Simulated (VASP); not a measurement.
Computed with PBE GGA, VASP's PBE PAW potentials (set 64) (plane waves; VASP 6.6.1).

The input files of a VASP run:

File POSCAR:
```
Mg32O31
1
    8.4869590160     0.0000000000     0.0000000000
    0.0000000000     8.4869590160    -0.0000000000
   -0.0000000000    -0.0000000000     8.4869590160
Mg O
32 31
Direct
  0.5000000000   0.0000000000   0.0000000000
  0.7500000000   0.2500000000   0.0000000000
  0.7500000000   0.0000000000   0.2500000000
  0.0000000000   0.0000000000   0.0000000000
  0.2500000000   0.2500000000   0.0000000000
  0.5032440000   0.5005790000   0.9959410000
  0.7500000000   0.7500000000   0.0000000000
  0.2500000000   0.0000000000   0.2500000000
  0.5040430000   0.2512530000   0.2494700000
  0.7442790000   0.4957190000   0.2517260000
  0.5000000000   0.0000000000   0.5000000000
  0.7500000000   0.2500000000   0.5000000000
  0.7500000000   0.0000000000   0.7500000000
  0.0000000000   0.5000000000   0.0000000000
  0.2500000000   0.7500000000   0.0000000000
  0.0000000000   0.2500000000   0.2500000000
  0.2507990000   0.5001270000   0.2500800000
  0.4944810000   0.7464180000   0.2471840000
  0.0000000000   0.0000000000   0.5000000000
  0.2500000000   0.2500000000   0.5000000000
  0.5042110000   0.4941880000   0.4955420000
  0.7500000000   0.7500000000   0.5000000000
  0.2500000000   0.0000000000   0.7500000000
  0.5000000000   0.2500000000   0.7500000000
  0.7500000000   0.5000000000   0.7500000000
  0.0000000000   0.7500000000   0.2500000000
  0.0000000000   0.5000000000   0.5000000000
  0.2500000000   0.7500000000   0.5000000000
  0.0000000000   0.2500000000   0.7500000000
  0.2500000000   0.5000000000   0.7500000000
  0.5000000000   0.7500000000   0.7500000000
  0.0000000000   0.7500000000   0.7500000000
  0.7453980000   0.2513160000   0.2475820000
  0.0000000000   0.5000000000   0.2500000000
  0.0000000000   0.2500000000   0.5000000000
  0.2467890000   0.2503550000   0.2522790000
  0.7529740000   0.7502930000   0.2536320000
  0.0000000000   0.0000000000   0.2500000000
  0.4956760000   0.2479830000   0.4960850000
  0.7524040000   0.5058400000   0.5016240000
  0.0000000000   0.7500000000   0.5000000000
  0.7500000000   0.2500000000   0.7500000000
  0.0000000000   0.5000000000   0.7500000000
  0.0000000000   0.2500000000   0.0000000000
  0.2505870000   0.7521840000   0.2514740000
  0.5000000000   0.0000000000   0.2500000000
  0.2508870000   0.4967730000   0.5001430000
  0.4995180000   0.7505200000   0.5009090000
  0.7500000000   0.0000000000   0.5000000000
  0.2500000000   0.2500000000   0.7500000000
  0.5000000000   0.5000000000   0.7500000000
  0.7500000000   0.7500000000   0.7500000000
  0.0000000000   0.0000000000   0.7500000000
  0.5002490000   0.2467740000   0.0005060000
  0.7547770000   0.5002320000   0.0051890000
  0.0000000000   0.7500000000   0.0000000000
  0.2500000000   0.0000000000   0.5000000000
  0.2500000000   0.7500000000   0.7500000000
  0.5000000000   0.0000000000   0.7500000000
  0.2534430000   0.4962120000   0.0054160000
  0.4946360000   0.7475430000   0.9946210000
  0.7500000000   0.0000000000   0.0000000000
  0.2500000000   0.0000000000   0.0000000000
```

**INCAR**
```
ALGO=Fast   ! Davidson, then RMM-DIIS
EDIFFG=-0.03   ! ionic stop
LWAVE=.True.
GGA=PE   ! PBE
LASPH=.True.   ! aspherical one-centre terms
NELECT=252.0
LORBIT=10
PREC=Normal
SIGMA=0.05   ! width (eV)
LREAL=Auto   ! projection in real space or not
ENCUT=400   ! plane-wave cut-off (eV)
ISMEAR=0   ! Gaussian
NSW=60   ! most ionic steps
ISYM=0
LCHARG=.False.
NUPDOWN=2
NELM=100
EDIFF=1E-5   ! SCF stop (eV)
SYSTEM=Mg32O31
ISIF=2
ISPIN=2   ! spin-polarised
MAGMOM=63*0.0317
IBRION=2   ! conjugate gradients
NELMIN=4
```

File KPOINTS:
```
K-points
0
G
 1 1 1
```

POTCAR, in this order: Mg O (PBE.64 set). Program: vasp_gam.

What VASP printed:

**OSZICAR**
```
...
RMM:   7    -0.352831295170E+03    0.11236E-03   -0.44797E-04   637   0.464E-02    0.522E-02
RMM:   8    -0.352831287731E+03    0.74394E-05   -0.72687E-04   634   0.532E-02    0.324E-02
RMM:   9    -0.352831264590E+03    0.23141E-04   -0.14510E-04   604   0.257E-02    0.125E-02
RMM:  10    -0.352831278171E+03   -0.13581E-04   -0.53673E-05   503   0.142E-02    0.191E-02
RMM:  11    -0.352831270851E+03    0.73206E-05   -0.20366E-05   412   0.969E-03
   2 F= -.35283127E+03 E0= -.35283127E+03  d E =-.387785E+00  mag=     2.0000
       N       E                     dE             d eps       ncg     rms          rms(c)
DAV:   1    -0.352841606951E+03   -0.10329E-01   -0.26234E+01   720   0.144E+01    0.675E-01
RMM:   2    -0.352883251487E+03   -0.41645E-01   -0.52079E-01   640   0.191E+00    0.318E-01
RMM:   3    -0.352880506240E+03    0.27452E-02   -0.29912E-02   642   0.490E-01    0.224E-01
RMM:   4    -0.352878142269E+03    0.23640E-02   -0.12375E-02   642   0.238E-01    0.726E-02
RMM:   5    -0.352878234376E+03   -0.92107E-04   -0.11412E-03   644   0.793E-02    0.330E-02
RMM:   6    -0.352878242831E+03   -0.84559E-05   -0.34283E-04   638   0.360E-02    0.220E-02
RMM:   7    -0.352878244915E+03   -0.20837E-05   -0.60132E-05   501   0.154E-02
   3 F= -.35287824E+03 E0= -.35287824E+03  d E =-.434759E+00  mag=     2.0000
       N       E                     dE             d eps       ncg     rms          rms(c)
DAV:   1    -0.352910755460E+03   -0.32513E-01   -0.17468E+01   696   0.120E+01    0.602E-01
RMM:   2    -0.352943501681E+03   -0.32746E-01   -0.36761E-01   640   0.160E+00    0.297E-01
RMM:   3    -0.352942694365E+03    0.80732E-03   -0.21345E-02   642   0.403E-01    0.209E-01
RMM:   4    -0.352941288168E+03    0.14062E-02   -0.78352E-03   641   0.198E-01    0.772E-02
RMM:   5    -0.352941440253E+03   -0.15208E-03   -0.93562E-04   643   0.665E-02    0.434E-02
RMM:   6    -0.352941456430E+03   -0.16177E-04   -0.43943E-04   637   0.373E-02    0.235E-02
RMM:   7    -0.352941453634E+03    0.27959E-05   -0.60364E-05   534   0.170E-02
   4 F= -.35294145E+03 E0= -.35294145E+03  d E =-.632087E-01  mag=     2.0000
       N       E                     dE             d eps       ncg     rms          rms(c)
DAV:   1    -0.352940983570E+03    0.47286E-03   -0.75467E+00   704   0.781E+00    0.387E-01
RMM:   2    -0.352954415997E+03   -0.13432E-01   -0.15445E-01   640   0.104E+00    0.185E-01
RMM:   3    -0.352954053208E+03    0.36279E-03   -0.85108E-03   642   0.257E-01    0.131E-01
RMM:   4    -0.352953494103E+03    0.55911E-03   -0.31386E-03   642   0.128E-01    0.462E-02
RMM:   5    -0.352953523511E+03   -0.29409E-04   -0.30811E-04   635   0.406E-02    0.244E-02
RMM:   6    -0.352953527018E+03   -0.35067E-05   -0.18635E-04   609   0.261E-02    0.148E-02
RMM:   7    -0.352953526195E+03    0.82321E-06   -0.26186E-05   421   0.109E-02
   5 F= -.35295353E+03 E0= -.35295353E+03  d E =-.752813E-01  mag=     2.0000
       N       E                     dE             d eps       ncg     rms          rms(c)
DAV:   1    -0.352963321978E+03   -0.97950E-02   -0.46788E+00   696   0.630E+00    0.316E-01
RMM:   2    -0.352971822832E+03   -0.85009E-02   -0.92847E-02   640   0.833E-01    0.151E-01
RMM:   3    -0.352971617311E+03    0.20552E-03   -0.53089E-03   642   0.207E-01    0.107E-01
RMM:   4    -0.352971287340E+03    0.32997E-03   -0.18786E-03   641   0.999E-02    0.355E-02
RMM:   5    -0.352971316333E+03   -0.28993E-04   -0.21277E-04   631   0.331E-02    0.173E-02
RMM:   6    -0.352971323623E+03   -0.72898E-05   -0.89409E-05   570   0.177E-02
   6 F= -.35297132E+03 E0= -.35297132E+03  d E =-.177974E-01  mag=     2.0000
       N       E                     dE             d eps       ncg     rms          rms(c)
DAV:   1    -0.352971617093E+03   -0.30076E-03   -0.16751E+00   720   0.377E+00    0.183E-01
RMM:   2    -0.352974561141E+03   -0.29440E-02   -0.32696E-02   640   0.496E-01    0.863E-02
RMM:   3    -0.352974498328E+03    0.62813E-04   -0.18334E-03   642   0.123E-01    0.618E-02
RMM:   4    -0.352974389110E+03    0.10922E-03   -0.63579E-04   641   0.588E-02    0.204E-02
RMM:   5    -0.352974396755E+03   -0.76457E-05   -0.69609E-05   538   0.190E-02
   7 F= -.35297440E+03 E0= -.35297440E+03  d E =-.208706E-01  mag=     2.0000
       N       E                     dE             d eps       ncg     rms          rms(c)
DAV:   1    -0.352977798654E+03   -0.34095E-02   -0.28057E+00   696   0.483E+00    0.248E-01
RMM:   2    -0.352982868651E+03   -0.50700E-02   -0.54200E-02   640   0.628E-01    0.114E-01
RMM:   3    -0.352982781016E+03    0.87635E-04   -0.30803E-03   640   0.157E-01    0.788E-02
RMM:   4    -0.352982618044E+03    0.16297E-03   -0.98339E-04   641   0.727E-02    0.288E-02
RMM:   5    -0.352982635220E+03   -0.17176E-04   -0.12708E-04   604   0.247E-02    0.134E-02
RMM:   6    -0.352982639313E+03   -0.40928E-05   -0.50740E-05   494   0.138E-02
   8 F= -.35298264E+03 E0= -.35298264E+03  d E =-.824256E-02  mag=     2.0000
       N       E                     dE             d eps       ncg     rms          rms(c)
DAV:   1    -0.352982330114E+03    0.30511E-03   -0.10143E+00   696   0.290E+00    0.146E-01
RMM:   2    -0.352984139048E+03   -0.18089E-02   -0.19510E-02   640   0.377E-01    0.667E-02
RMM:   3    -0.352984111363E+03    0.27686E-04   -0.10908E-03   641   0.938E-02    0.466E-02
RMM:   4    -0.352984053538E+03    0.57824E-04   -0.33777E-04   641   0.434E-02    0.173E-02
RMM:   5    -0.352984059207E+03   -0.56689E-05   -0.43929E-05   458   0.145E-02
   9 F= -.35298406E+03 E0= -.35298406E+03  d E =-.966245E-02  mag=     2.0000
       N       E                     dE             d eps       ncg     rms          rms(c)
DAV:   1    -0.352984897173E+03   -0.84363E-03   -0.18563E+00   696   0.391E+00    0.200E-01
RMM:   2    -0.352988269468E+03   -0.33723E-02   -0.35968E-02   640   0.509E-01    0.903E-02
RMM:   3    -0.352988200704E+03    0.68764E-04   -0.19737E-03   640   0.126E-01    0.612E-02
RMM:   4    -0.352988096722E+03    0.10398E-03   -0.61015E-04   641   0.570E-02    0.218E-02
RMM:   5    -0.352988105964E+03   -0.92418E-05   -0.71960E-05   529   0.193E-02
  10 F= -.35298811E+03 E0= -.35298811E+03  d E =-.404676E-02  mag=     2.0000
       N       E                     dE             d eps       ncg     rms          rms(c)
DAV:   1    -0.352987382112E+03    0.71461E-03   -0.82802E-01   696   0.261E+00    0.133E-01
RMM:   2    -0.352988898618E+03   -0.15165E-02   -0.16174E-02   640   0.342E-01    0.610E-02
RMM:   3    -0.352988869417E+03    0.29202E-04   -0.88727E-04   640   0.848E-02    0.415E-02
RMM:   4    -0.352988823937E+03    0.45479E-04   -0.28160E-04   639   0.390E-02    0.146E-02
RMM:   5    -0.352988827172E+03   -0.32344E-05   -0.32325E-05   437   0.129E-02
  11 F= -.35298883E+03 E0= -.35298883E+03  d E =-.476796E-02  mag=     2.0000
       N       E                     dE             d eps       ncg     rms          rms(c)
DAV:   1    -0.352988852399E+03   -0.28462E-04   -0.12671E+00   680   0.321E+00    0.172E-01
RMM:   2    -0.352991173507E+03   -0.23211E-02   -0.25453E-02   640   0.426E-01    0.767E-02
RMM:   3    -0.352991127576E+03    0.45930E-04   -0.14172E-03   641   0.106E-01    0.528E-02
RMM:   4    -0.352991051479E+03    0.76097E-04   -0.44124E-04   640   0.502E-02    0.187E-02
RMM:   5    -0.352991057669E+03   -0.61901E-05   -0.52220E-05   478   0.162E-02
  12 F= -.35299106E+03 E0= -.35299106E+03  d E =-.223050E-02  mag=     2.0000
       N       E                     dE             d eps       ncg     rms          rms(c)
DAV:   1    -0.352991042356E+03    0.91235E-05   -0.28358E-02   760   0.481E-01    0.258E-02
RMM:   2    -0.352991099712E+03   -0.57356E-04   -0.60719E-04   640   0.657E-02    0.132E-02
RMM:   3    -0.352991098895E+03    0.81628E-06   -0.35233E-05   465   0.164E-02    0.906E-03
RMM:   4    -0.352991097227E+03    0.16685E-05   -0.11690E-05   389   0.823E-03
  13 F= -.35299110E+03 E0= -.35299110E+03  d E =-.227006E-02  mag=     2.0000
```

File OUTCAR:
```
------------------------ aborting loop because EDIFF is reached ----------------------------------------
  FORCE on cell =-STRESS in cart. coord.  units (eV):
  Direction    XX          YY          ZZ          XY          YZ          ZX
  --------------------------------------------------------------------------------------
  Total       15.0343818     15.2586873     15.2610343     -2.0384024     -2.1921832      2.0609742
  in kB       39.4039575     39.9918450     39.9979963     -5.3424957     -5.7455434      5.4016548
  external PRESSURE =      39.7979329 kB  Pullay stress =       0.0000000 kB
  volume of cell :      611.30
      direct lattice vectors                 reciprocal lattice vectors
     8.486959016  0.000000000  0.000000000     0.117827834  0.000000000  0.000000000
     0.000000000  8.486959016  0.000000000     0.000000000  0.117827834  0.000000000
     0.000000000  0.000000000  8.486959016     0.000000000  0.000000000  0.117827834
  FREE ENERGIE OF THE ION-ELECTRON SYSTEM (eV)
  ---------------------------------------------------
  free  energy   TOTEN  =      -352.9910972269 eV

  energy  without entropy=     -352.9910972269  energy(sigma->0) =     -352.99109723

 total charge

# of ion       s       p       d       tot
------------------------------------------
    1        0.156   0.179   0.078   0.413
    2        0.155   0.176   0.077   0.407
    3        0.156   0.179   0.078   0.413
    4        0.156   0.175   0.076   0.407
    5        0.155   0.176   0.077   0.407
    6        0.168   0.170   0.063   0.401
    7        0.155   0.176   0.077   0.407
    8        0.156   0.178   0.078   0.413
    9        0.168   0.170   0.063   0.401
   10        0.167   0.169   0.063   0.399
   11        0.156   0.179   0.078   0.413
   12        0.155   0.169   0.072   0.396
   13        0.156   0.175   0.076   0.407
   14        0.156   0.179   0.078   0.413
   15        0.155   0.169   0.072   0.395
   16        0.156   0.178   0.078   0.413
   17        0.167   0.169   0.062   0.399
   18        0.168   0.170   0.063   0.401
   19        0.156   0.175   0.076   0.407
   20        0.155   0.176   0.077   0.407
   21        0.168   0.170   0.063   0.401
   22        0.155   0.176   0.077   0.407
   23        0.156   0.175   0.076   0.407
   24        0.156   0.179   0.078   0.413
   25        0.156   0.179   0.078   0.413
   26        0.156   0.178   0.078   0.413
   27        0.156   0.178   0.078   0.413
   28        0.155   0.176   0.077   0.407
   29        0.156   0.175   0.076   0.407
   30        0.156   0.179   0.078   0.413
   31        0.156   0.179   0.078   0.413
   32        0.156   0.175   0.076   0.407
   33        1.582   3.562   0.000   5.144
   34        1.576   3.558   0.000   5.134
   35        1.576   3.562   0.000   5.138
   36        1.576   3.555   0.000   5.130
   37        1.576   3.554   0.000   5.130
   38        1.575   3.566   0.000   5.142
   39        1.582   3.563   0.000   5.144
   40        1.582   3.562   0.000   5.144
   41        1.575   3.566   0.000   5.142
   42        1.576   3.562   0.000   5.138
   43        1.575   3.566   0.000   5.142
   44        1.575   3.566   0.000   5.142
   45        1.582   3.562   0.000   5.144
   46        1.576   3.559   0.000   5.135
   47        1.576   3.555   0.000   5.130
   48        1.576   3.554   0.000   5.130
   49        1.576   3.562   0.000   5.138
   50        1.575   3.566   0.000   5.142
   51        1.576   3.559   0.000   5.135
   52        1.575   3.566   0.000   5.142
   53        1.577   3.562   0.000   5.139
   54        1.576   3.554   0.000   5.130
   55        1.576   3.555   0.000   5.130
   56        1.576   3.562   0.000   5.138
   57        1.575   3.566   0.000   5.141
   58        1.576   3.562   0.000   5.138
   59        1.575   3.567   0.000   5.142
   60        1.582   3.562   0.000   5.144
   61        1.582   3.563   0.000   5.144
   62        1.575   3.566   0.000   5.141
   63        1.576   3.562   0.000   5.138
--------------------------------------------------
tot         53.936 116.013   2.375 172.324

 magnetization (x)

# of ion       s       p       d       tot
------------------------------------------
    1        0.006   0.000   0.000   0.007
    2        0.008   0.000   0.000   0.009
    3        0.006   0.000   0.000   0.007
    4        0.009   0.000   0.000   0.009
    5        0.008   0.000   0.000   0.009
    6        0.017   0.015   0.004   0.035
    7        0.008   0.000   0.000   0.009
    8        0.006   0.000   0.000   0.007
    9        0.016   0.015   0.004   0.035
   10        0.015   0.015   0.004   0.034
   11        0.006   0.000   0.000   0.007
   12        0.012   0.001   0.000   0.014
   13        0.009   0.000   0.000   0.009
   14        0.006   0.000   0.000   0.007
   15        0.012   0.001   0.000   0.014
   16        0.006   0.000   0.000   0.007
   17        0.015   0.015   0.004   0.034
   18        0.016   0.015   0.004   0.035
...
```
(Selected blocks of OUTCAR.)

CONTCAR:
```
Mg32O31
   1.00000000000000
     8.4869590160000001    0.0000000000000000    0.0000000000000000
     0.0000000000000000    8.4869590160000001    0.0000000000000000
     0.0000000000000000    0.0000000000000000    8.4869590160000001
  Mg              O
    32    31
Direct
     0.5002103713897997    0.0015962791930981    0.9995935727880830
     0.7503296075484098    0.2497688239520399    0.0013929071105185
     0.7504309815117450    0.9984237056873125    0.2498879204239900
     0.0000566917166317    0.0001011390258874    0.0001694670031895
     0.2495589009365334    0.2511194291389174    0.9999356224171048
     0.4960965256242315    0.5039641013215245    0.0016739147335859
     0.7489629527171667    0.7504891481794255    0.9992778112081262
     0.2495674260228847    0.0012891230171536    0.2500910916712045
     0.5036519081698579    0.2514433086174197    0.2542273412707390
     0.7467924782727379    0.4956858596961707    0.2539083808013327
     0.4998368594979077    0.9980497610143272    0.5005938829273447
     0.7490907750877737    0.2502307587651941    0.4994642755563633
     0.7501393183076824    0.9997891990278204    0.7497709321870725
     0.9982603736451255    0.4999436876190831    0.0000126986522644
     0.2509807717944251    0.7491620125626941    0.0006266808231667
     0.0014590982269018    0.2498706345583611    0.2502072975720582
     0.2532295278712879    0.5038007548549738    0.2459978108164426
     0.4963414715469813    0.7481364284542014    0.2457763194247739
     0.9999076717415024    0.9993689225990600    0.4997157350948561
     0.2510885579916738    0.2490889082991101    0.5006751882950495
     0.5038845330749051    0.4956158793190640    0.4983276112232495
     0.7503655678270218    0.7483873559984182    0.4999304053725739
     0.2499004862636636    0.9996196353390824    0.7500572763814687
     0.4996972574742898    0.2493365397777913    0.7516495761077508
     0.7503106216159093    0.4998844904689428    0.7515021718255627
     0.9985146709876676    0.7495485927041154    0.2497105407310829
     0.0016363811438514    0.4994785678493369    0.4997969597748774
     0.2495917807844979    0.7497386042475616    0.4985797677152277
     0.9999244973346477    0.2498710942782979    0.7502804436595892
     0.2494434991574563    0.4996072080256008    0.7484824574658192
     0.5002196010433532    0.7502349445729635    0.7484182626578108
     0.0000130117406186    0.7495001352798427    0.7496352808256649
     0.7585995133587899    0.2412095461857769    0.2480406699965785
     0.0000056132697519    0.4997033316195596    0.2500018562219399
     0.0012728459568410    0.2492310014864031    0.5004531097911079
     0.2506865103072214    0.2502157154390804    0.2502446683434525
     0.7493251191175243    0.7492404852446189    0.2497408487467234
     0.9998848286315752    0.9997686157220050    0.2499294840738255
     0.4975329179644895    0.2406110243559325    0.5092776087398080
     0.7584629303137730    0.5017509204789045    0.5087023741032238
     0.0000472754640955    0.7499101470284907    0.5002069640957422
     0.7502918922403330    0.2495411759529579    0.7515305467893056
     0.9998497409272415    0.4996613650735627    0.7500090133829699
     0.9999094290351463    0.2494906824853006    0.9997731320484646
     0.2413722709230380    0.7583950626293916    0.2520665078131685
     0.5000654189339727    0.9997926340059528    0.2500598092428684
     0.2506590763661188    0.4994946680859376    0.4994399819162410
     0.4999713336738404    0.7491523465895391    0.4994066148536413
     0.7503548388557501    0.9982587588364839    0.5002111710045603
     0.2491504771506630    0.2490112710526774    0.7501697381504351
     0.4999685897797782    0.4997616711923422    0.7500952941443502
     0.7507429035833738    0.7504092186596562    0.7497365547804611
     0.9999574499686380    0.9997117734734279    0.7499520970670364
     0.4999025354925754    0.2504187750692600    0.0007477030085889
     0.7492465820484550    0.4999361401886250    0.0006617897289649
     0.9986213116372731    0.7502303646330926    0.9994223937981530
     0.2492306585352695    0.9994665870955959    0.5006401664101340
     0.2495666456564489    0.7499679721903449    0.7484454938133958
     0.5000823117634035    0.9997454337603021    0.7499875157412765
     0.2411988404848641    0.4976072776785500    0.9911720406121723
     0.5026063173033551    0.7591114303397480    0.9908387666561047
     0.7507480999473924    0.0001285763768993    0.9993163691754181
     0.2495865432398683    0.0012299936247852    0.9997531112319507
```

At this cut-off the stress carries a Pulay error, which pulls relaxed volumes low. The cell is charged, with a uniform compensating background. The supercell is sampled at Γ alone, which is coarse: total energies, pressure and levels can be off, energies of defects by several tenths of an eV.

The cell is a supercell with a defect, built from MgO (rock salt): vac_O, charge -2. The total moment was held at 2 μB (NUPDOWN=2), which forces a triplet. Its highest filled spin-up level (8.70 eV) lies above the lowest empty spin-down level (7.98 eV), so it need not be the ground state; a run with NUPDOWN=0 would have to be compared.
